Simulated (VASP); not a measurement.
Output of a VASP run:

### OSZICAR
```
       N       E                     dE             d eps       ncg     rms          rms(c)
DAV:   1    -0.115961866424E+03   -0.11596E+03   -0.25157E+00  4112   0.508E+00    0.125E+01
DAV:   2    -0.135493545205E+03   -0.19532E+02   -0.75456E+01  4312   0.274E+01    0.839E+01
DAV:   3    -0.114765552894E+03    0.20728E+02   -0.54083E+01  4144   0.115E+01    0.139E+01
DAV:   4    -0.115542620172E+03   -0.77707E+00   -0.55755E+00  3912   0.380E+00    0.114E+01
DAV:   5    -0.115399722237E+03    0.14290E+00   -0.59499E-01  3784   0.162E+00    0.688E+00
DAV:   6    -0.115374773400E+03    0.24949E-01   -0.90686E-02  4056   0.744E-01    0.504E+00
DAV:   7    -0.115350448790E+03    0.24325E-01   -0.25858E-02  3976   0.464E-01    0.294E+00
DAV:   8    -0.115336553013E+03    0.13896E-01   -0.20052E-02  4504   0.532E-01    0.120E+00
DAV:   9    -0.115333458586E+03    0.30944E-02   -0.87186E-03  3808   0.308E-01    0.519E-01
DAV:  10    -0.115333282908E+03    0.17568E-03   -0.22869E-03  3944   0.150E-01    0.589E-01
DAV:  11    -0.115333321750E+03   -0.38842E-04   -0.25192E-04  3768   0.457E-02    0.616E-01
DAV:  12    -0.115333486651E+03   -0.16490E-03   -0.47318E-04  4040   0.692E-02    0.668E-01
DAV:  13    -0.115334314367E+03   -0.82772E-03   -0.22939E-03  3456   0.173E-01    0.108E+00
DAV:  14    -0.115333992880E+03    0.32149E-03   -0.71101E-04  3792   0.806E-02    0.116E+00
DAV:  15    -0.115333219459E+03    0.77342E-03   -0.12134E-03  3568   0.135E-01    0.504E-01
DAV:  16    -0.115333180267E+03    0.39192E-04   -0.25741E-04  3824   0.596E-02    0.395E-01
DAV:  17    -0.115333138731E+03    0.41535E-04   -0.60826E-05  3656   0.284E-02    0.259E-01
DAV:  18    -0.115333128811E+03    0.99209E-05   -0.20416E-05  3960   0.146E-02    0.199E-01
DAV:  19    -0.115333118005E+03    0.10806E-04   -0.16627E-05  3216   0.136E-02    0.109E-01
DAV:  20    -0.115333119234E+03   -0.12298E-05   -0.31490E-06  2688   0.645E-03    0.123E-01
DAV:  21    -0.115333118128E+03    0.11066E-05   -0.45157E-06  2992   0.674E-03    0.940E-02
DAV:  22    -0.115333116609E+03    0.15187E-05   -0.47916E-06  2984   0.683E-03    0.438E-02
DAV:  23    -0.115333116590E+03    0.19556E-07   -0.11770E-06  2032   0.380E-03
   1 F= -.11533312E+03 E0= -.11532957E+03  d E =-.106447E-01
```

### OUTCAR
```
------------------------ aborting loop because EDIFF is reached ----------------------------------------
  FORCE on cell =-STRESS in cart. coord.  units (eV):
  Direction    XX          YY          ZZ          XY          YZ          ZX
  --------------------------------------------------------------------------------------
  Total       -2.4240914     -4.6405051     -0.0712954      0.0000000      0.0000000     -0.0000000
  in kB       -7.5707362    -14.4928695     -0.2226644      0.0000000      0.0000000     -0.0000000
  external PRESSURE =      -7.4287567 kB  Pullay stress =       0.0000000 kB
  volume of cell :      513.00
      direct lattice vectors                 reciprocal lattice vectors
     5.058431665  0.000000000  0.000000000     0.197689732  0.000000000  0.000000000
     0.000000000  3.200895195  0.000000000     0.000000000  0.312412603  0.000000000
     0.000000000  0.000000000 31.683570415     0.000000000  0.000000000  0.031562099
 POSITION                                       TOTAL-FORCE (eV/Angst)
 -----------------------------------------------------------------------------------
      1.26461      1.60045      9.43087         0.000000     -0.000000     -0.009430
      3.79382      0.00000      8.56825        -0.000000     -0.000000     -0.011688
      1.26461      0.00000     12.15467        -0.000000     -0.000000     -0.016692
      3.79382      1.60045     11.19021        -0.000000     -0.000000      0.028949
      1.26461      1.60045     14.92144         0.000000     -0.000000     -0.021275
      3.79382      0.00000     13.97855        -0.000000     -0.000000      0.021702
      1.26461      0.00000     17.70502         0.000000     -0.000000     -0.021702
      3.79382      1.60045     16.76213        -0.000000     -0.000000      0.021275
      1.26461      1.60045     20.49336         0.000000      0.000000     -0.028949
      3.79382      0.00000     19.52890        -0.000000     -0.000000      0.016692
      1.26461      0.00000     23.11532        -0.000000     -0.000000      0.011688
      3.79382      1.60045     22.25270        -0.000000     -0.000000      0.009430
 -----------------------------------------------------------------------------------
    total drift:                                0.000000      0.000000     -0.000000
  FREE ENERGIE OF THE ION-ELECTRON SYSTEM (eV)
  ---------------------------------------------------
  free  energy   TOTEN  =      -115.3331165896 eV

  energy  without entropy=     -115.3224718963  energy(sigma->0) =     -115.32956836

 total charge

# of ion       s       p       d       tot
------------------------------------------
    1        0.404   6.322   1.558   8.283
    2        0.424   6.222   1.532   8.177
    3        0.396   6.385   1.536   8.317
    4        0.399   6.400   1.564   8.363
    5        0.392   6.382   1.542   8.317
    6        0.392   6.383   1.540   8.315
    7        0.392   6.383   1.540   8.315
    8        0.392   6.382   1.542   8.317
    9        0.399   6.400   1.564   8.363
   10        0.396   6.385   1.536   8.317
   11        0.424   6.222   1.532   8.177
   12        0.404   6.322   1.558   8.283
--------------------------------------------------
tot          4.813  76.188  18.543  99.544
```
(Selected blocks of OUTCAR.)

File POSCAR:
```
Hf(100) slab
1
    5.0584316649     0.0000000000     0.0000000000
    0.0000000000     3.2008951948     0.0000000000
    0.0000000000     0.0000000000    31.6835704152
Hf
12
Direct
  0.2500000000   0.5000000000   0.2976581557
  0.7500000000   1.0000000000   0.2704318486
  0.2500000000   1.0000000000   0.3836268234
  0.7500000000   0.5000000000   0.3531865001
  0.2500000000   0.5000000000   0.4709520881
  0.7500000000   0.0000000000   0.4411922521
  0.2500000000   0.0000000000   0.5588077479
  0.7500000000   0.5000000000   0.5290479119
  0.2500000000   0.5000000000   0.6468134999
  0.7500000000   1.0000000000   0.6163731766
  0.2500000000   1.0000000000   0.7295681514
  0.7500000000   0.5000000000   0.7023418443
```

Problem. Write an INCAR and KPOINTS that could have produced this output.

Solution. Several could match; the one computed here: the input of the run itself, PBE GGA, plane waves, VASP's PBE PAW potentials (set 64).

### INCAR
```
SYSTEM = Hf(100) slab
PREC = Normal
ENCUT = 400
EDIFF = 1E-6
NELM = 100
ALGO = Normal
LREAL = .FALSE.
LASPH = .TRUE.
ISMEAR = 1
SIGMA = 0.1
GGA = PE
LMAXMIX = 6
LWAVE = .FALSE.
LCHARG = .FALSE.
NELMIN = 4
LDIPOL = .TRUE.
IDIPOL = 3
DIPOL = 0.5 0.5 0.5
LVHAR = .TRUE.
LORBIT = 11
```

**KPOINTS**
```
kpoints
0
G
 6 9 1
```

POTCAR, in this order: Hf_pv (PBE.64 set). Program: vasp_std. Read from the step before: WAVECAR.

The cell is a thin slab with vacuum, built from Hf (hcp): (100) face.
